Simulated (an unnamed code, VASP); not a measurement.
# K5H97S5O66 in two plane-wave programs

Aim: how closely do two programs agree when they are given the same cell, functional and k mesh? The cell is taken from a series of runs on this material, whose earlier steps may have relaxed, scaled, displaced or heated it; both programs get it as it stands.

Main program and level: unnamed code; plane waves, with VASP 6.6.1 beside it; revPBE with D3(BJ).

**1. The structure**

The cell holds 173 atoms: 66 O, 5 S, 97 H and 5 K. Cell: a = 12.060 Å, b = 12.060 Å, c = 12.060 Å, α = 90.0°, β = 90.0°, γ = 90.0°.

**2. VASP: single point, revPBE with D3(BJ)**

With cell and atoms fixed, the geometry can't cause a difference; cores, projectors, grids and the points listed under the comparison can.

Lines of VASP's logs that name or quote its potential files are left out.

File INCAR:

```
SYSTEM = K5H97S5O66
PREC = Accurate
ENCUT = 520
EDIFF = 1E-06
NELM = 120
ISMEAR = 0
SIGMA = 0.01
LREAL = Auto
ALGO = Normal
GGA = RE
IVDW = 12
NBANDS = 405
LORBIT = 11
LWAVE = .FALSE.
LCHARG = .FALSE.
ISIF = 2
LASPH = .TRUE.
GGA_COMPAT = .FALSE.
EFERMI = MIDGAP
```

File POSCAR:

```
K5H97S5O66
1.0
   12.0600800000      0.0000000000      0.0000000000
    0.0000000000     12.0600800000      0.0000000000
    0.0000000000      0.0000000000     12.0600800000
O S H K
66 5 97 5
Direct
    0.8533100000      0.5600500000      0.8143500000
    0.9106000000      0.7330100000      0.7330500000
    0.7267000000      0.7067300000      0.7973300000
    0.8739000000      0.7079100000      0.9320500000
    0.5309300000      0.6083400000      0.7084300000
    0.5574900000      0.7592400000      0.5844600000
    0.6548000000      0.5861500000      0.5565200000
    0.4556300000      0.5955100000      0.5199100000
    0.8671400000      0.1973000000      0.1538400000
    0.9051900000      0.1036600000      0.9831400000
    0.9058800000      0.2997600000      0.9919300000
    0.0534400000      0.1860300000      0.0834900000
    0.0794200000      0.2491300000      0.5175100000
    0.1886500000      0.3164000000      0.3699700000
    0.1489400000      0.1179000000      0.3848400000
    0.0062900000      0.2462700000      0.3319200000
    0.4619600000      0.2365000000      0.8419500000
    0.6450200000      0.1839000000      0.7874200000
    0.6191400000      0.3627700000      0.8676400000
    0.5912700000      0.1991600000      0.9799900000
    0.0838200000      0.6924000000      0.6064600000
    0.7666700000      0.7149300000      0.1538600000
    0.3626200000      0.6170900000      0.9522100000
    0.7918900000      0.7804200000      0.4204700000
    0.4123500000      0.2334400000      0.3310600000
    0.8384600000      0.3540600000      0.3916100000
    0.1570400000      0.0111800000      0.1918000000
    0.8176600000      0.0142200000      0.3304200000
    0.4185600000      0.0482100000      0.7240000000
    0.8460400000      0.5026000000      0.0602100000
[... 137 atom lines left out ...]
    0.4692600000      0.2662400000      0.0553400000
    0.6306500000      0.1813300000      0.2069900000
    0.7410300000      0.4089500000      0.7059600000
    0.6730300000      0.8385100000      0.9835600000
    0.1042300000      0.4584700000      0.7031900000
    0.7414500000      0.8550500000      0.6210400000
```

File KPOINTS:

```
Automatic mesh
0
Gamma
1 1 1
0 0 0
```

PAW data sets: O, S, H and K_sv (PBE family, release 64).

Launch:

```bash
> export OMP_NUM_THREADS=3
> mpirun -np 1 vasp_gam
```

Numbers of over 12 decimals in the logs are rounded to 6 here.

Output:

```text
[banner, memory and clock lines left out]
running    1 mpi-ranks, on    1 nodes
[...]
Offloading initialized ...    1 GPUs detected
[...]
|                                                                             |
|               ----> ADVICE to this user running VASP <----                  |
|                                                                             |
|     You enforced a specific xc type in the INCAR file but a different       |
|     [... a line on the potential file left out ...]
|     I HOPE YOU KNOW WHAT YOU ARE DOING!                                     |
|                                                                             |

 LDA part: xc-table for (Slater+PW92), standard interpolation
 POSCAR, INCAR and KPOINTS ok, starting setup
[...]
entering main loop
       N       E                     dE             d eps       ncg     rms          rms(c)
DAV:   1     0.502739594221E+04    0.50274E+04   -0.32539E+05   850   0.135E+03
DAV:   2    -0.447850408646E+03   -0.54752E+04   -0.52537E+04   983   0.351E+02
DAV:   3    -0.920802917258E+03   -0.47295E+03   -0.46900E+03  1012   0.108E+02
DAV:   4    -0.934205722015E+03   -0.13403E+02   -0.13341E+02  1020   0.178E+01
[...]
DAV:  18    -0.844273136542E+03    0.23341E-05   -0.16311E-05   964   0.133E-02    0.573E-03
DAV:  19    -0.844273136792E+03   -0.24956E-06   -0.12203E-05  1004   0.765E-03    0.361E-03
DAV:  20    -0.844273136527E+03    0.26429E-06   -0.11804E-06   660   0.237E-03
   1 F= -.86223814E+03 E0= -.86223814E+03  d E =0.000000E+00
```

OUTCAR, selected parts (step 2):

```text
  FREE ENERGIE OF THE ION-ELECTRON SYSTEM (eV)
  ---------------------------------------------------
  free  energy   TOTEN  =      -862.2381415061 eV

  energy  without entropy=     -862.2381415061  energy(sigma->0) =     -862.23814151
```

The run ends at a pressure of 0.35 GPa, with forces up to 5.0 eV/Å.

**3. The unnamed code: single point, revPBE with D3(BJ)**

The unnamed code runs on its default PAW (the set named soft_2) files.

The same cell, functional and mesh now go to the unnamed code, which takes its cutoff from its data sets.

File input.yaml:

```yaml
crystal:
  lattice:
    - [12.06008, 0.0, 0.0]
    - [0.0, 12.06008, 0.0]
    - [0.0, 0.0, 12.06008]
  atoms:
    - { symbol: O, position: [0.85331, 0.56005, 0.81435] }
    - { symbol: S, position: [0.84078, 0.69145, 0.8182] }
    - { symbol: O, position: [0.9106, 0.73301, 0.73305] }
    - { symbol: O, position: [0.7267, 0.70673, 0.79733] }
    - { symbol: O, position: [0.8739, 0.70791, 0.93205] }
    - { symbol: H, position: [0.9191, 0.53177, 0.85123] }
    - { symbol: O, position: [0.53093, 0.60834, 0.70843] }
    - { symbol: S, position: [0.55117, 0.64129, 0.57758] }
    - { symbol: O, position: [0.55749, 0.75924, 0.58446] }
    - { symbol: O, position: [0.6548, 0.58615, 0.55652] }
    - { symbol: O, position: [0.45563, 0.59551, 0.51991] }
    - { symbol: H, position: [0.58986, 0.64539, 0.7485] }
    - { symbol: O, position: [0.86714, 0.1973, 0.15384] }
    - { symbol: S, position: [0.93951, 0.19876, 0.04382] }
    - { symbol: O, position: [0.90519, 0.10366, 0.98314] }
    - { symbol: O, position: [0.90588, 0.29976, 0.99193] }
    - { symbol: O, position: [0.05344, 0.18603, 0.08349] }
    - { symbol: H, position: [0.92057, 0.20447, 0.21932] }
    - { symbol: O, position: [0.07942, 0.24913, 0.51751] }
    - { symbol: S, position: [0.10765, 0.23039, 0.39046] }
    - { symbol: O, position: [0.18865, 0.3164, 0.36997] }
    - { symbol: O, position: [0.14894, 0.1179, 0.38484] }
    - { symbol: O, position: [0.00629, 0.24627, 0.33192] }
    - { symbol: H, position: [0.00814, 0.20873, 0.53558] }
    - { symbol: O, position: [0.46196, 0.2365, 0.84195] }
    - { symbol: S, position: [0.58829, 0.24764, 0.87252] }
    - { symbol: O, position: [0.64502, 0.1839, 0.78742] }
    - { symbol: O, position: [0.61914, 0.36277, 0.86764] }
    - { symbol: O, position: [0.59127, 0.19916, 0.97999] }
    - { symbol: H, position: [0.44817, 0.1677, 0.80357] }
[... 137 atom lines left out ...]
    - { symbol: H, position: [0.46926, 0.26624, 0.05534] }
    - { symbol: K, position: [0.63065, 0.18133, 0.20699] }
    - { symbol: K, position: [0.74103, 0.40895, 0.70596] }
    - { symbol: K, position: [0.67303, 0.83851, 0.98356] }
    - { symbol: K, position: [0.10423, 0.45847, 0.70319] }
    - { symbol: K, position: [0.74145, 0.85505, 0.62104] }
kpoints:
  mp_grid: { grid: [1, 1, 1] }
hamiltonian:
  xc: revpbe
  dispersion: d3bj
scf:
  occupations: { method: fixed }
output:
  forces: true
```

Launch:

```bash
> dft run input.yaml --threads 4 --pin off --max-ram 8192MiB --backend cpu --events-out ev --progress --plain --runs-dir out
```

Output:

```text
Engine: dft, aarch64-unknown-linux-gnu
Pseudopotentials: kind: paw
Pseudopotential: O, paw, valence charge 6, recommended cutoff 420 eV (normal), O.paw
Pseudopotential: S, paw, valence charge 6, recommended cutoff 420 eV (normal), S.paw
Pseudopotential: H, paw, valence charge 1, recommended cutoff 420 eV (normal), H.paw
Pseudopotential: K, paw, valence charge 9, recommended cutoff 420 eV (normal), K.paw
Functional definition: revPBE
  parameter kappa = 1.245
  parameter beta = 0.066725
  exchange = pbe_x(kappa = kappa, mu = beta*pi^2/3)
  correlation = pbe_c(beta = beta)
Crystal: 173 atoms, lattice volume = 1754.085 Å³
Basis set: ecut = 420 eV, 34457 PW (Γ), exchange–correlation on 162×162×162 points (8 copies of the dense FFT grid, shifted against one another)
Bands: 457, of which v1, the nominal top of the filled ones, is band 284 counted from 1 (283 counted from 0)
Symmetry: 1 space group operations
Space group: P1 (ITA 1), of the structure as read, at distance tolerance 1.2e-4 Å
k-points: 1
Non-local potential: O, projectors of the file, l = 0: 2, l = 1: 2, l = 2: 1
Non-local potential: S, projectors of the file, l = 0: 2, l = 1: 2, l = 2: 2
Non-local potential: H, projectors of the file, l = 0: 2, l = 1: 1
Non-local potential: K, projectors of the file, l = 0: 3, l = 1: 2, l = 2: 2
PAW form: soft (Blöchl's): semilocal exchange-correlation on the pseudo side does not see the compensation charge
PAW frozen core: O, regenerated for the run's functional, and the local potential with it (the file was generated under x = pbe(κ = 0.804, μ = 0.219515), c = pbe(β = 0.066725))
PAW frozen core: S, regenerated for the run's functional, and the local potential with it (the file was generated under x = pbe(κ = 0.804, μ = 0.219515), c = pbe(β = 0.066725))
PAW frozen core: K, regenerated for the run's functional, and the local potential with it (the file was generated under x = pbe(κ = 0.804, μ = 0.219515), c = pbe(β = 0.066725))
PAW one-centre angular grid: O, 110 points (default); XC on 64 Gauss nodes
PAW one-centre angular grid: S, 110 points (default); XC on 64 Gauss nodes
PAW one-centre angular grid: H, 110 points (default); XC on 64 Gauss nodes
PAW one-centre angular grid: K, 110 points (default); XC on 64 Gauss nodes
Initial density: superposition of atomic densities (neutral atoms: chi_scale 0, normalization atom), corrected by the library's trained network
Initial wavefunctions: pseudopotential atomic-orbital guess
Functional: x = revpbe(κ = 1.245, μ = 0.219515), c = pbe(β = 0.066725)
SCF iter   1: F=—  HF=-51345.320702 eV  |F-HF|=—  |Δ(HF+E_count)|=         —  Δρ=4.42e-3  dr2=3.82e-1  ethr=1.77e-3  ⟨swp⟩=5.0  Hψ=1596  notcnv=0  defer=168
preconditioner: auto → Resta (q_TF=auto, 2.261 Å⁻¹)  ε∞=2.3  [insulator: Δε(μ)=4.482 eV  Ē_g=17.964 eV  n_scr=340 (ndim 8)  ℏωp=20.8 eV  f_vac=0.222  ε∞_Penn≈2.3]
SCF iter   2: F=—  HF=-51345.153263 eV  |F-HF|=—  |Δ(HF+E_count)|=   1.67e-1  Δρ=2.34e-3  dr2=8.17e-2  ethr=6.73e-5  ⟨swp⟩=2.0  Hψ=604  notcnv=0  defer=171
SCF iter   3: F=—  HF=-51345.148907 eV  |F-HF|=—  |Δ(HF+E_count)|=   4.36e-3  Δρ=1.01e-3  dr2=2.22e-2  ethr=1.44e-5  ⟨swp⟩=3.0  Hψ=572  notcnv=0  defer=85
automatic band count: iteration 3 solves 371 bands in place of 457: the levels show a gap, and the empty bands left out lie too high to hold charge; the band table lists the bands solved (type scf.n_extra_bands for more)
SCF iter   4: F=—  HF=-51345.147478 eV  |F-HF|=—  |Δ(HF+E_count)|=   1.43e-3  Δρ=2.98e-4  dr2=1.59e-3  ethr=3.91e-6  ⟨swp⟩=3.0  Hψ=570  notcnv=0  defer=85
SCF iter   5: F=—  HF=-51345.147748 eV  |F-HF|=—  |Δ(HF+E_count)|=   2.70e-4  Δρ=1.64e-4  dr2=3.88e-4  ethr=2.80e-7  ⟨swp⟩=3.0  Hψ=571  notcnv=0  defer=85
SCF iter   6: F=—  HF=-51345.147791 eV  |F-HF|=—  |Δ(HF+E_count)|=   4.29e-5  Δρ=5.29e-5  dr2=4.14e-5  ethr=6.83e-8  ⟨swp⟩=3.0  Hψ=570  notcnv=0  defer=85
SCF iter   7: F=—  HF=-51345.151404 eV  |F-HF|=—  |Δ(HF+E_count)|=   3.61e-3  Δρ=1.80e-5  dr2=4.24e-6  ethr=7.28e-9  ⟨swp⟩=2.0  Hψ=653  notcnv=0  defer=83
SCF iter   8: F=—  HF=-51345.151407 eV  |F-HF|=—  |Δ(HF+E_count)|=   3.11e-6  Δρ=8.35e-6  dr2=1.05e-6  ethr=7.47e-10  ⟨swp⟩=3.0  Hψ=679  notcnv=0  defer=85
SCF iter   9: F=-51345.151407 eV  HF=-51345.151407 eV  |F-HF|=8.50e-8  |Δ(HF+E_count)|=   2.32e-7  Δρ=2.32e-6  dr2=7.79e-8  ethr=1.76e-11  ⟨swp⟩=3.0  Hψ=1364  notcnv=0
SCF 1 converged in 9 iterations: F = -51345.151407 eV  dr2 = 7.79e-8
  greatest PAW one-centre occupation: 0.988 electrons in one spin orbital (limit 2), on the K atom at site 169 (counted from 0), in its partial waves of l = 0
SCF converged after 9 iterations
Free energy (F): -51345.151407 eV
Harris-Foulkes:  -51345.151407 eV  (|F-HF|=8.50e-8)
Internal energy: -51345.151407 eV  (E = F + TS)
E sigma→0 (E₀):  -51345.151407 eV
Fermi energy:    -0.340136 eV
[...]
atom   9  O     -0.38170429     2.81297340    -0.91408665
  atom  10  O      0.94483276    -0.72895353    -1.28000649
  atom  11  O     -0.10810091    -0.08781975     0.68797286
  atom  12  H      0.49004488     0.18079804     0.39891920
  atom  13  O      0.90120432     0.24080014     1.89872629
  atom  14  S     -0.59591085    -1.34954750     1.96542375
  atom  15  O     -0.49744007    -1.80008605    -1.24661083
  atom  16  O      0.08323755     2.48426588    -0.64786038
  atom  17  O      0.31263935    -0.00388287     0.48301853
  atom  18  H     -0.79051028    -0.16572947    -0.97356764
  atom  19  O     -0.77716609     0.22260892     0.52633327
  atom  20  S      1.02902678    -0.19553659     2.03489103
  atom  21  O      1.08463493     0.50636029    -0.12772537
  atom  22  O      0.64402455    -1.03901301     0.02062221
  atom  23  O     -2.22599113    -0.10261611    -2.10226669
  atom  24  H      0.29338788    -0.19171018     0.56164771
  atom  25  O     -1.10873742     1.85305568    -0.12033905
  atom  26  S     -0.86993866    -1.18456236    -1.11864030
  atom  27  O      1.17997239    -0.65550697    -0.69956809
  atom  28  O     -0.12889082     2.00068919     0.28903307
  atom  29  O      1.01018888    -0.72087425     2.81142135
  atom  30  H     -0.26484633    -1.02521448    -0.33171778
  atom  31  O     -0.08627678    -0.08080858    -0.03951477
  atom  32  H     -0.79112414     0.29013879    -0.03804151
[...]
atom 166  O      0.14814469     0.50195019    -0.50248009
  atom 167  H      0.57931906     0.28602759     0.26217123
  atom 168  H     -1.10761423    -0.32630788     0.26022048
  atom 169  K      0.12712305     0.00316227    -0.49723917
  atom 170  K      0.12730503    -0.09875086    -0.74187496
  atom 171  K     -0.23465944     0.43080096     0.06636630
  atom 172  K      0.07873605    -0.12452614    -0.58046445
  atom 173  K      0.28084095     0.58446720     0.06280293
  max |Σ_I F_I| component: 1.28e-4 eV/Å
```

The job ended after 20 s (4 threads of Arm Neoverse V1, shared host; peak memory 2.2 GiB).

**4. Differences**

Known differences besides the potentials themselves: fixed occupations in the unnamed code, narrow Gaussian smearing in VASP; the cutoff is 420 eV in the unnamed code and 520 eV in VASP (PREC = Accurate, projectors in real space); the unnamed code makes its cores anew for this functional, VASP keeps those of its PBE data sets. Total energies have different zeros and are not compared.

Both answers:

```tsv
quantity	unnamed code	VASP	difference
gap on the k mesh (eV)	4.372	4.346	+0.026
```

Forces on 7 of the 173 atoms, those with the largest forces and the largest differences (eV/Å; atoms numbered as in POSCAR):

```tsv
atom	unnamed code x, y, z	VASP x, y, z
O2	1.671, 1.706, -2.323	1.374, 1.512, -1.928
O3	-3.742, 1.049, -1.022	-3.178, 0.953, -0.926
O6	-0.382, 2.813, -0.914	-0.423, 2.356, -0.938
O16	-2.226, -0.103, -2.102	-1.821, -0.169, -1.857
O20	1.010, -0.721, 2.811	0.989, -0.521, 2.378
S67	1.600, -3.433, 3.672	1.439, -3.279, 3.491
S68	-0.418, -1.686, 2.672	-0.337, -1.584, 2.534
```

The forces differ by 90 meV/Å r.m.s., which is 12.6 % of the r.m.s. force of 0.711 eV/Å (both taken over all components). A gap on the mesh is an upper bound, since the band edges may lie between its points.

**5. Results**

```yaml
r_m_s_force_difference_single_point_revpbe_with_d3_bj: 13 % of the r.m.s. force
```

In words: The r.m.s. force difference is 13 % of the r.m.s. force (single point, revPBE with D3(BJ)), beyond the 3 % picked in this series as the mark of a large difference. What causes the difference of the single point, revPBE with D3(BJ) pair stays open here. Such differences can come from data sets, numerical settings and the points named under the comparisons, not from the functional's error against experiment.

[Lines on the potential files, build, host, timing and source positions are cut from VASP's logs without a mark.]

[Logs are printed without paths, hosts, clocks, repeated set-up lines and the standing remarks that a program may print on its own settings, such as how far it seeks lower states.]

[Hosts, paths, dates, database ids (printed as entryN), source tags and the programs' standing remarks are cut or masked in the printed files.]

[VASP runs that did not converge can be left out without a line of their own.]
